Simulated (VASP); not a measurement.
A 63-atom supercell of SiC (zinc blende) holds Mo on the Si site with a neighbouring C vacancy in charge state +0. It is relaxed twice: without spin polarisation (closed shell, 0 μB), and spin-polarised with the total moment held at 2 μB. An open-shell state with zero total moment was not tried. Computed with PBE GGA, VASP's PBE PAW potentials (set 64) (plane waves; VASP 6.6.1). Run with PREC = Normal, LREAL = Auto, ISYM = 0, EDIFF = 1E-5, 400 eV cut-off, 1×1×1 Γ-centred mesh, Gaussian smearing of 0.050 eV, potentials Si C Mo.

The supercell is sampled at Γ alone, which is coarse: total energies, pressure and levels can be off, energies of defects by several tenths of an eV.

**Question.** Which of these two states lies lower in this Γ-only cell, and by how much?

**Answer.** The state with 2 μB lies lower, by 0.13 eV.

The cell is a supercell with a defect, built from SiC (zinc blende).
